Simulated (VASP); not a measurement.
These are PBE GGA, VASP's PBE PAW potentials (set 64) (plane waves; VASP) values and carry that method's errors.

A VASP calculation is set up with these files.

POSCAR:
```
SrO
1
    0.0000000000     2.3694314680     2.3694314680
    2.3694314680     0.0000000000     2.3694314680
    2.3694314680     2.3694314680     0.0000000000
Sr O
1 1
Direct
  0.0000000000   0.0000000000   1.0000000000
  0.5000000000   0.5000000000   0.5000000000
```

File KPOINTS:
```
Automatic mesh
0
G
10 10 10
0 0 0
```

**INCAR**
```
PSTRESS = 450   # kbar
EDIFF = 1E-6
NSW = 40   # most ionic steps
LASPH = .TRUE.
PREC = Accurate
LWAVE = .FALSE.
EDIFFG = -0.02   # ionic stop
NELM = 100
ALGO = Normal   # blocked Davidson
IBRION = 2   # conjugate gradients
LMAXMIX = 4
GGA = PE
ENCUT = 620
SIGMA = 0.05
ISMEAR = 0   # Gaussian
LCHARG = .FALSE.
LREAL = .FALSE.
SYSTEM = SrO
ISIF = 3
```

POTCAR, in this order: Sr_sv O (PBE.64 set). Program: vasp_std.

Output

### OSZICAR
```
       N       E                     dE             d eps       ncg     rms          rms(c)
DAV:   1     0.860548605771E+02    0.86055E+02   -0.10295E+04  1136   0.156E+03
DAV:   2    -0.100947733394E+02   -0.96150E+02   -0.88122E+02  1452   0.286E+02
DAV:   3    -0.134405669594E+02   -0.33458E+01   -0.33280E+01  1532   0.512E+01
DAV:   4    -0.135156958920E+02   -0.75129E-01   -0.75112E-01  1376   0.729E+00
DAV:   5    -0.135180116288E+02   -0.23157E-02   -0.23157E-02  1556   0.899E-01    0.289E+01
DAV:   6    -0.111774711648E+02    0.23405E+01   -0.99907E+00  1252   0.282E+01    0.319E+01
DAV:   7    -0.111213441685E+02    0.56127E-01   -0.39083E-01  1356   0.636E+00    0.189E+01
DAV:   8    -0.111118092089E+02    0.95350E-02   -0.10298E-01  1272   0.361E+00    0.160E+00
DAV:   9    -0.111119129836E+02   -0.10377E-03   -0.14300E-02  1500   0.107E+00    0.197E-01
DAV:  10    -0.111123716994E+02   -0.45872E-03   -0.12077E-03  1176   0.379E-01    0.216E-01
DAV:  11    -0.111123955926E+02   -0.23893E-04   -0.12098E-04  1400   0.109E-01    0.818E-02
DAV:  12    -0.111123982531E+02   -0.26606E-05   -0.14091E-05  1372   0.388E-02    0.139E-02
DAV:  13    -0.111123993987E+02   -0.11456E-05   -0.21521E-06  1200   0.156E-02    0.291E-03
DAV:  14    -0.111123992714E+02    0.12736E-06   -0.13710E-07   628   0.416E-03
   1 F= -.36399258E+01 E0= -.36399258E+01  d E =-.363993E+01
```

### OUTCAR
```
------------------------ aborting loop because EDIFF is reached ----------------------------------------
  FORCE on cell =-STRESS in cart. coord.  units (eV):
  Direction    XX          YY          ZZ          XY          YZ          ZX
  --------------------------------------------------------------------------------------
  Total        7.4598277      7.4598277      7.4598277      0.0000000      0.0000000      0.0000000
  in kB      449.2384578    449.2384578    449.2384578      0.0000000      0.0000000      0.0000000
  external PRESSURE =      -0.7615422 kB  Pullay stress =     450.0000000 kB
  volume of cell :       26.60
      direct lattice vectors                 reciprocal lattice vectors
     0.000000000  2.369431468  2.369431468    -0.211021085  0.211021085  0.211021085
     2.369431468  0.000000000  2.369431468     0.211021085 -0.211021085  0.211021085
     2.369431468  2.369431468  0.000000000     0.211021085  0.211021085 -0.211021085
  FREE ENERGIE OF THE ION-ELECTRON SYSTEM (eV)
  ---------------------------------------------------
  free  energy   TOTEN  =       -11.1123992714 eV

  energy  without entropy=      -11.1123992714  energy(sigma->0) =      -11.11239927
  enthalpy is  TOTEN    =        -3.6399257829 eV   P V=        7.4724734884

 reached required accuracy - stopping structural energy minimisation
```
(Selected blocks of OUTCAR.)

The compound is SrO in the rock salt structure. It was relaxed first under an external pressure of 45 GPa.
